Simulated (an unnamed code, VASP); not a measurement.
## InGaSbAs: VASP beside the unnamed code

Wanted: the spread between two codes on one cell, functional and k mesh. The cell is generated by rule, not measured, and may not be a known phase. The cell is taken from a series of runs on this material, whose earlier steps may have relaxed, scaled, displaced or heated it; both programs get it as it stands.

Main program and level: unnamed code; plane waves, with VASP 6.6.1 beside it; LDA.

The structure was built from a prototype and need not be the compound's stable phase.

**1. The starting structure**

It takes space group Pmm2 (No. 25, orthorhombic). The conventional cell has a = 4.264 Å, b = 4.273 Å, c = 24.155 Å, α = 90.00°, β = 90.00°, γ = 90.00°. Nearest to In lie 2 As at 2.61 Å and 2 Sb at 2.75 Å. Nearest to In lie 4 As at 2.61 Å. In has 4 As at 2.61 Å nearest. Nearest to In lie 4 As at 2.61 to 2.62 Å. Nearest to As lie 4 In at 2.61 Å. As has 4 In at 2.61 Å nearest. Farther neighbours are not listed.

**2. VASP: relaxation of cell and atoms, LDA**

The relaxed volume is the usual yardstick between codes: in a stiff, nearly cubic crystal its relative difference is about their pressure difference at one cell divided by the bulk modulus.

Lines of VASP's logs that name or quote its potential files are left out.

Contents of INCAR:

```
SYSTEM = InGaSbAs
PREC = Accurate
ENCUT = 500
EDIFF = 1E-07
NELM = 120
ISMEAR = 0
SIGMA = 0.02
LREAL = .FALSE.
ALGO = Normal
GGA = PW92
NBANDS = 89
LORBIT = 11
LWAVE = .FALSE.
LCHARG = .FALSE.
ISIF = 3
IBRION = 2
NSW = 80
EDIFFG = -0.005
LASPH = .TRUE.
GGA_COMPAT = .FALSE.
NELMIN = 4
KPAR = 4
```

Contents of POSCAR:

```
InGaSbAs
1.0
    4.2734420000      0.0000000000      0.0000000000
    0.0000000000      4.2643290000      0.0000000000
    0.0000000000      0.0000000000     24.1554140000
In As Ga Sb
4 4 4 4
Direct
    0.0000000000      0.0000000000      0.0052576205
    0.5000000000      0.5000000000      0.1298872377
    0.0000000000      0.0000000000      0.2543320516
    0.5000000000      0.5000000000      0.3787228404
    0.5000000000      0.0000000000      0.0673214295
    0.0000000000      0.5000000000      0.1919349840
    0.5000000000      0.0000000000      0.3164384597
    0.0000000000      0.5000000000      0.4414124304
    0.0000000000      0.0000000000      0.4952433852
    0.5000000000      0.5000000000      0.6203282626
    0.0000000000      0.0000000000      0.7457187859
    0.5000000000      0.5000000000      0.8712020419
    0.5000000000      0.0000000000      0.5577635722
    0.0000000000      0.5000000000      0.6829509939
    0.5000000000      0.0000000000      0.8082719261
    0.0000000000      0.5000000000      0.9332140198
```

Contents of KPOINTS:

```
Automatic mesh
0
Gamma
8 8 2
0 0 0
```

Potentials, in the order of the species: In_d, As, Ga_d and Sb (LDA family, release 64).

Launch:

```console
$ mpirun -np 4 vasp_std
```

Numbers of over 12 decimals in the logs are rounded to 6 here.

What it wrote:

```text
[banner, memory and clock lines left out]
running    4 mpi-ranks, on    1 nodes
 distrk:  each k-point on    1 cores,    4 groups
 distr:  one band on    1 cores,    1 groups

 POSCAR found type information on POSCAR InAsGaSb
 POSCAR found :  4 types and      16 ions
|                                                                             |
|               ----> ADVICE to this user running VASP <----                  |
|                                                                             |
|     You enforced a specific xc type in the INCAR file but a different       |
|     [... a line on the potential file left out ...]
|     I HOPE YOU KNOW WHAT YOU ARE DOING!                                     |
|                                                                             |

 LDA part: xc-table for (Slater(with rela. corr.)+PW92), standard interpolation
 POSCAR, INCAR and KPOINTS ok, starting setup
 FFT: planning ... GRIDC
 FFT: planning ... GRID_SOFT
 FFT: planning ... GRID
 WAVECAR not read
 entering main loop
       N       E                     dE             d eps       ncg     rms          rms(c)
DAV:   1     0.149337231531E+04    0.14934E+04   -0.58412E+04  9182   0.191E+03
DAV:   2     0.226897731457E+03   -0.12665E+04   -0.12239E+04  9260   0.554E+02
DAV:   3    -0.466181059075E+02   -0.27352E+03   -0.25876E+03 10283   0.224E+02
DAV:   4    -0.710038049147E+02   -0.24386E+02   -0.23864E+02 10888   0.634E+01
DAV:   5    -0.723648637415E+02   -0.13611E+01   -0.13529E+01 13023   0.157E+01    0.130E+01
DAV:   6    -0.709399099053E+02    0.14250E+01   -0.23608E+00 12078   0.109E+01    0.656E+00
DAV:   7    -0.706742469748E+02    0.26566E+00   -0.14742E+00 12624   0.471E+00    0.150E+00
DAV:   8    -0.706501885014E+02    0.24058E-01   -0.16687E-01 11750   0.293E+00    0.111E+00
DAV:   9    -0.706514384913E+02   -0.12500E-02   -0.34760E-02 12712   0.828E-01    0.840E-01
DAV:  10    -0.706503973087E+02    0.10412E-02   -0.63275E-03 11880   0.658E-01    0.394E-01
DAV:  11    -0.706502740600E+02    0.12325E-03   -0.13543E-03 12360   0.346E-01    0.401E-02
DAV:  12    -0.706502926586E+02   -0.18599E-04   -0.32829E-04 12656   0.951E-02    0.573E-02
DAV:  13    -0.706502933890E+02   -0.73038E-06   -0.29232E-05 12600   0.297E-02    0.285E-02
DAV:  14    -0.706502917803E+02    0.16087E-05   -0.60597E-06 11568   0.198E-02    0.102E-02
DAV:  15    -0.706502916497E+02    0.13055E-06   -0.16939E-06 11368   0.928E-03    0.487E-03
DAV:  16    -0.706502916421E+02    0.76234E-08   -0.28630E-07  6848   0.577E-03
   1 F= -.70650292E+02 E0= -.70650256E+02  d E =-.706503E+02
[...]
2 F= -.70650795E+02 E0= -.70650759E+02  d E =-.503593E-03
[...]
3 F= -.70650908E+02 E0= -.70650871E+02  d E =-.615978E-03
[...]
4 F= -.70650907E+02 E0= -.70650871E+02  d E =-.615565E-03
 curvature:  -0.34 expect dE=-0.490E-05 dE for cont linesearch -0.371E-05
 ZBRENT: accuracy reached
 trial: gam= 0.00000 g(F)=  0.295E-05 g(S)=  0.116E-04 ort =-0.139E-03 (trialstep = 0.943E+00)
 search vector abs. value=  0.146E-04
 bond charge predicted
       N       E                     dE             d eps       ncg     rms          rms(c)
DAV:   1    -0.706510209452E+02   -0.11371E-03   -0.25382E-03 12565   0.412E-01    0.664E-02
DAV:   2    -0.706509267780E+02    0.94167E-04   -0.25742E-04 12366   0.148E-01    0.268E-02
DAV:   3    -0.706509070618E+02    0.19716E-04   -0.49033E-05 13038   0.570E-02    0.106E-02
DAV:   4    -0.706509066042E+02    0.45762E-06   -0.36892E-06 10241   0.105E-02    0.894E-03
DAV:   5    -0.706509054793E+02    0.11249E-05   -0.60566E-07  9679   0.642E-03    0.297E-03
DAV:   6    -0.706509053271E+02    0.15221E-06   -0.25548E-07  6638   0.509E-03    0.126E-03
DAV:   7    -0.706509053231E+02    0.39490E-08   -0.75128E-08  5217   0.201E-03
   5 F= -.70650905E+02 E0= -.70650869E+02  d E =0.188428E-05
 trial-energy change:    0.000002  1 .order   -0.000003   -0.000014    0.000008
 step:   0.3242(harm=  0.5831)  dis= 0.00009  next Energy=   -70.650909 (dE=-0.218E-05)
 reached required accuracy - stopping structural energy minimisation
```

Parts of OUTCAR (step 2):

```text
ion  position               nearest neighbor table
   1  0.000  0.000  0.005-   5 2.61   5 2.61  16 2.75  16 2.75
   2  0.500  0.500  0.130-   6 2.61   6 2.61   5 2.61   5 2.61
   3  0.000  0.000  0.254-   7 2.61   7 2.61   6 2.61   6 2.61
   4  0.500  0.500  0.379-   7 2.61   7 2.61   8 2.62   8 2.62
   5  0.500  0.000  0.067-   1 2.61   1 2.61   2 2.61   2 2.61
   6  0.000  0.500  0.192-   2 2.61   2 2.61   3 2.61   3 2.61
   7  0.500  0.000  0.316-   4 2.61   4 2.61   3 2.61   3 2.61
   8  0.000  0.500  0.441-   9 2.50   9 2.50   4 2.62   4 2.62
   9  0.000  0.000  0.495-   8 2.50   8 2.50  13 2.62  13 2.62
  10  0.500  0.500  0.620-  13 2.61  13 2.61  14 2.62  14 2.62
  11  0.000  0.000  0.746-  14 2.62  14 2.62  15 2.62  15 2.62
  12  0.500  0.500  0.871-  16 2.61  16 2.61  15 2.62  15 2.62
  13  0.500  0.000  0.558-  10 2.61  10 2.61   9 2.62   9 2.62
  14  0.000  0.500  0.683-  11 2.62  11 2.62  10 2.62  10 2.62
  15  0.500  0.000  0.808-  11 2.62  11 2.62  12 2.62  12 2.62
  16  0.000  0.500  0.933-  12 2.61  12 2.61   1 2.75   1 2.75

  LATTYP: Found a simple orthorhombic cell.
 ALAT       =     4.2643290000
 B/A-ratio  =     1.0021370302
 C/A-ratio  =     5.6645286984

 Subroutine GETGRP returns: Found  4 space group operations
 (whereof  4 operations were pure point group operations)

The static configuration has the point symmetry C_2v.

 Found     50 irreducible k-points:

   k-points           NKPTS =     50   k-points in BZ     NKDIM =     50   number of bands    NBANDS=     89

   dimension x,y,z NGX =    32 NGY =   32 NGZ =  180
   dimension x,y,z NGXF=    64 NGYF=   64 NGZF=  360

   ENCUT  =  500.0 eV  36.75 Ry    6.06 a.u.   7.79  7.77 44.04*2*pi/ulx,y,z

   NELECT =     144.0000    total number of electrons

 k-points in reciprocal lattice and weights: Automatic mesh
   0.00000000  0.00000000  0.00000000       0.008
   0.12500000  0.00000000  0.00000000       0.016
   0.25000000  0.00000000  0.00000000       0.016
   0.37500000  0.00000000  0.00000000       0.016
   0.50000000  0.00000000  0.00000000       0.008
   0.00000000  0.12500000  0.00000000       0.016
   0.12500000  0.12500000  0.00000000       0.031
   0.25000000  0.12500000  0.00000000       0.031
   0.37500000  0.12500000  0.00000000       0.031
[...]
0.37500000  0.50000000  0.50000000       0.016
   0.50000000  0.50000000  0.50000000       0.008

 average (electrostatic) potential at core
       1 -95.9306       2 -95.9483       3 -95.9343       4 -95.9190       5 -52.9813
       6 -52.9351       7 -52.9254       8 -53.0441       9 -66.8003      10 -66.7263
      11 -66.7297      12 -66.7406      13 -88.4498      14 -88.4930      15 -88.4881
      16 -88.3658

 E-fermi :   4.8917

 k-point     1 :       0.0000    0.0000    0.0000
  band No.  band energies     occupation
    ...
     68       4.1048      2.00000
     69       4.1507      2.00000
     70       4.5249      2.00000
     71       4.6944      2.00000
     72       4.7775      2.00000
     73       4.9117      0.15709
     74       5.7093      0.00000
     75       5.7617      0.00000
     76       5.9083      0.00000
     77       6.0546      0.00000
    ...

 k-point     2 :       0.1250    0.0000    0.0000
  band No.  band energies     occupation
    ...
     68       4.1431      2.00000
     69       4.1585      2.00000
     70       4.1931      2.00000
     71       4.3569      2.00000
     72       4.8637      1.95230
     73       5.5941      0.00000
     74       5.8547      0.00000
     75       6.1178      0.00000
     76       6.1848      0.00000
     77       6.3034      0.00000
    ...

 k-point     3 :       0.2500    0.0000    0.0000
  band No.  band energies     occupation
    ...
     68       3.9767      2.00000
     69       4.0567      2.00000
     70       4.0717      2.00000
     71       4.1421      2.00000
     72       4.7048      2.00000
     73       5.4409      0.00000
     74       5.6629      0.00000
     75       6.2005      0.00000
     76       6.3464      0.00000
     77       6.4553      0.00000
    ...

  Total        0.0327176      0.0320070      0.0299349      0.0000000      0.0000000      0.0000000
  in kB        0.1187811      0.1162012      0.1086786      0.0000000      0.0000000      0.0000000
  external PRESSURE =       0.1145537 kB  Pullay stress =       0.0000000 kB

  energy-cutoff  :      500.00
  volume of cell :      441.31
      direct lattice vectors                 reciprocal lattice vectors
     4.277054837  0.000000000  0.000000000     0.233805747  0.000000000  0.000000000
     0.000000000  4.267992136  0.000000000     0.000000000  0.234302212  0.000000000
     0.000000000  0.000000000 24.175518685     0.000000000  0.000000000  0.041364159

 POSITION                                       TOTAL-FORCE (eV/Angst)
 -----------------------------------------------------------------------------------
      0.00000      0.00000      0.12693         0.000000      0.000000      0.000742
      2.13853      2.13400      3.14005         0.000000      0.000000     -0.000269
      0.00000      0.00000      6.14863         0.000000      0.000000     -0.000068
      2.13853      2.13400      9.15590         0.000000      0.000000     -0.000792
      2.13853      0.00000      1.62755         0.000000      0.000000     -0.000240
      0.00000      2.13400      4.64010         0.000000      0.000000     -0.000107
      2.13853      0.00000      7.65004         0.000000      0.000000      0.000095
      0.00000      2.13400     10.67110         0.000000      0.000000     -0.001898
      0.00000      0.00000     11.97273         0.000000      0.000000     -0.001383
      2.13853      2.13400     14.99687         0.000000      0.000000     -0.000143
      0.00000      0.00000     18.02821         0.000000      0.000000     -0.000018
      2.13853      2.13400     21.06182         0.000000      0.000000      0.001210
      2.13853      0.00000     13.48406         0.000000      0.000000     -0.000642
      0.00000      2.13400     16.51063         0.000000      0.000000      0.000153
      2.13853      0.00000     19.54036         0.000000      0.000000      0.000560
      0.00000      2.13400     22.56144         0.000000      0.000000      0.002801
 -----------------------------------------------------------------------------------
    total drift:                                0.000000     -0.000000     -0.001707

  FREE ENERGIE OF THE ION-ELECTRON SYSTEM (eV)
  ---------------------------------------------------
  free  energy   TOTEN  =       -70.6509053231 eV

  energy  without entropy=      -70.6508327025  energy(sigma->0) =      -70.65086901

 reached required accuracy - stopping structural energy minimisation

 total charge
# of ion       s       p       d       tot
------------------------------------------
    1        0.877   0.768   9.876  11.521
    2        0.866   0.748   9.886  11.500
    3        0.865   0.749   9.886  11.501
    4        0.866   0.751   9.885  11.503
    5        1.230   1.563   0.023   2.816
    6        1.229   1.569   0.023   2.820
    7        1.229   1.569   0.023   2.821
    8        1.229   1.551   0.025   2.805
    9        0.911   0.764   9.976  11.651
   10        0.920   0.802   9.966  11.688
   11        0.921   0.801   9.966  11.687
   12        0.920   0.797   9.968  11.684
   13        1.137   1.370   0.031   2.537
   14        1.137   1.363   0.031   2.531
   15        1.137   1.362   0.031   2.531
   16        1.138   1.377   0.028   2.543
--------------------------------------------------
tot         16.613  17.903  79.624 114.140

[... 3 further parts left out ...]
```

CONTCAR:

```
InGaSbAs
   1.00000000000000
     4.2770548371129768    0.0000000000000000    0.0000000000000000
     0.0000000000000000    4.2679921364126594    0.0000000000000000
     0.0000000000000000    0.0000000000000000   24.1755186851973711
  In              As              Ga              Sb
     4     4     4     4
Direct
     0.0000000000000000    0.0000000000000000    0.0052501907008606
     0.5000000000000000    0.5000000000000000    0.1298856253053285
     0.0000000000000000    0.0000000000000000    0.2543327371159645
     0.5000000000000000    0.5000000000000000    0.3787259365767726
     0.5000000000000000    0.0000000000000000    0.0673220338491172
     0.0000000000000000    0.5000000000000000    0.1919336374847163
     0.5000000000000000    0.0000000000000000    0.3164373230655617
     0.0000000000000000    0.5000000000000000    0.4414011041252189
     0.0000000000000000    0.0000000000000000    0.4952418817233943
     0.5000000000000000    0.5000000000000000    0.6203329952621685
     0.0000000000000000    0.0000000000000000    0.7457217798721335
     0.5000000000000000    0.5000000000000000    0.8712043261377319
     0.5000000000000000    0.0000000000000000    0.5577567069447115
     0.0000000000000000    0.5000000000000000    0.6829484827886182
     0.5000000000000000    0.0000000000000000    0.8082704443498749
     0.0000000000000000    0.5000000000000000    0.9332348360978193
```

(Part 1 of 2 ends here.)

[Lines on the potential files, build, host, timing and source positions are cut from VASP's logs without a mark.]

[Logs are printed without paths, hosts, clocks, repeated set-up lines and the standing remarks that a program may print on its own settings, such as how far it seeks lower states.]

[Hosts, paths, dates, database ids (printed as entryN), source tags and the programs' standing remarks are cut or masked in the printed files.]

[VASP runs that did not converge can be left out without a line of their own.]
